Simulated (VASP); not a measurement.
Computed with PBE GGA, VASP's PBE PAW potentials (set 64) (plane waves; VASP).

A VASP calculation is set up with these files.

File POSCAR:
```
SrTe
1
    0.0000000000     3.3617915911     3.3449826331
    3.3449826331     0.0000000000     3.3449826331
    3.3449826331     3.3617915911     0.0000000000
Sr Te
1 1
Direct
  0.0000000000   0.0000000000   0.0000000000
  0.5000000000   0.5000000000   0.5000000000
```

**KPOINTS**
```
Regular mesh
0
gamma
 6 6 6
0 0 0
```

### INCAR
```
ISIF=2   # forces and stress, cell fixed
LWAVE=.FALSE.
ENCUT=480
SIGMA=0.05
EDIFF=1E-7
LREAL=.FALSE.   # projection in real space or not
LMAXMIX=4   # l cut-off of mixed one-centre charges
GGA=PE   # PBE
ALGO=Normal   # blocked Davidson
PREC=Accurate
ISMEAR=0   # Gaussian
NELM=100   # most electronic steps
LCHARG=.FALSE.
SYSTEM=SrTe
LASPH=.TRUE.   # aspherical one-centre terms
```

POTCAR, in this order: Sr_sv Te (PBE.64 set). Program: vasp_std.

What VASP printed:

### OSZICAR
```
       N       E                     dE             d eps       ncg     rms          rms(c)
DAV:   1     0.683640740915E+02    0.68364E+02   -0.67030E+03   720   0.108E+03
DAV:   2    -0.400067927395E+01   -0.72365E+02   -0.67647E+02   892   0.197E+02
DAV:   3    -0.821334804057E+01   -0.42127E+01   -0.41894E+01  1024   0.436E+01
DAV:   4    -0.835915606055E+01   -0.14581E+00   -0.14570E+00  1064   0.767E+00
DAV:   5    -0.836114216061E+01   -0.19861E-02   -0.19859E-02   972   0.943E-01    0.147E+01
DAV:   6    -0.826167543724E+01    0.99467E-01   -0.20025E-01   884   0.262E+00    0.887E+00
DAV:   7    -0.826672915103E+01   -0.50537E-02   -0.22561E-01   968   0.318E+00    0.949E-01
DAV:   8    -0.826617763460E+01    0.55152E-03   -0.28005E-02   892   0.841E-01    0.288E-01
DAV:   9    -0.826643152880E+01   -0.25389E-03   -0.93886E-04   948   0.249E-01    0.953E-02
DAV:  10    -0.826663695148E+01   -0.20542E-03   -0.17182E-04   876   0.909E-02    0.224E-02
DAV:  11    -0.826666055129E+01   -0.23600E-04   -0.26030E-05   956   0.342E-02    0.267E-02
DAV:  12    -0.826666118620E+01   -0.63491E-06   -0.26767E-06   964   0.941E-03    0.380E-03
DAV:  13    -0.826666129216E+01   -0.10596E-06   -0.13487E-07   788   0.262E-03    0.149E-03
DAV:  14    -0.826666121909E+01    0.73066E-07   -0.44453E-08   644   0.150E-03
   1 F= -.82666612E+01 E0= -.82666612E+01  d E =-.104425E-20
```

File OUTCAR:
```
------------------------ aborting loop because EDIFF is reached ----------------------------------------
  FORCE on cell =-STRESS in cart. coord.  units (eV):
  Direction    XX          YY          ZZ          XY          YZ          ZX
  --------------------------------------------------------------------------------------
  Total        0.2151488      0.0579415      0.2151488      0.0000000      0.0000000      0.0000000
  in kB        4.5820628      1.2339912      4.5820628      0.0000000      0.0000000      0.0000000
  external PRESSURE =       3.4660389 kB  Pullay stress =       0.0000000 kB
  volume of cell :       75.23
      direct lattice vectors                 reciprocal lattice vectors
     0.000000000  3.361791591  3.344982633    -0.149477607  0.148730219  0.149477607
     3.344982633  0.000000000  3.344982633     0.149477607 -0.148730219  0.149477607
     3.344982633  3.361791591  0.000000000     0.149477607  0.148730219 -0.149477607
 POSITION                                       TOTAL-FORCE (eV/Angst)
 -----------------------------------------------------------------------------------
      0.00000      0.00000      0.00000         0.000000      0.000000      0.000000
      3.34498      3.36179      3.34498         0.000000      0.000000      0.000000
 -----------------------------------------------------------------------------------
    total drift:                                0.000000      0.000000      0.000000
  FREE ENERGIE OF THE ION-ELECTRON SYSTEM (eV)
  ---------------------------------------------------
  free  energy   TOTEN  =        -8.2666612191 eV

  energy  without entropy=       -8.2666612191  energy(sigma->0) =       -8.26666122
```
(Selected blocks of OUTCAR.)

File OUTCAR:
```
 val. band max:        2.7254864184   @ k =   0.0000   0.0000   0.0000

 cond. band min:       4.4639529701   @ k =   0.5000   0.5000   0.0000


 Fermi energy:         3.0424960024

 k-point     1 :       0.0000    0.0000    0.0000
  band No.  band energies     occupation
      1     -32.0047      2.00000
      2     -13.9921      2.00000
      3     -13.9912      2.00000
      4     -13.9912      2.00000
      5      -7.1993      2.00000
      6       2.7207      2.00000
      7       2.7255      2.00000
      8       2.7255      2.00000
      9       5.4958      0.00000
     10       5.9883      0.00000
     11       6.0211      0.00000
     12       6.0211      0.00000

 k-point     2 :       0.1667    0.0000    0.0000
  band No.  band energies     occupation
      1     -32.0037      2.00000
      2     -14.0214      2.00000
      3     -13.9933      2.00000
      4     -13.9925      2.00000
      5      -7.0593      2.00000
      6       1.7091      2.00000
      7       2.3710      2.00000
      8       2.3738      2.00000
      9       5.8625      0.00000
     10       6.3485      0.00000
     11       6.3654      0.00000
     12       6.8836      0.00000

 k-point     3 :       0.3333    0.0000   -0.0000
  band No.  band energies     occupation
      1     -32.0018      2.00000
      2     -14.0794      2.00000
      3     -13.9963      2.00000
      4     -13.9949      2.00000
      5      -6.7580      2.00000
      6       0.4491      2.00000
      7       1.8554      2.00000
      8       1.8570      2.00000
      9       6.1292      0.00000
     10       7.2093      0.00000
     11       7.2172      0.00000
     12       8.3129      0.00000

 k-point     4 :       0.5000    0.0000    0.0000
  band No.  band energies     occupation
      1     -32.0008      2.00000
      2     -14.1076      2.00000
      3     -13.9978      2.00000
      4     -13.9962      2.00000
      5      -6.5935      2.00000
      6      -0.0543      2.00000
...
```

Unless said otherwise, spin-orbit coupling is left out, though it shifts the bands of the heavy elements here.

The compound is SrTe in the rock salt structure. This cell was strained or had an atom moved on purpose.
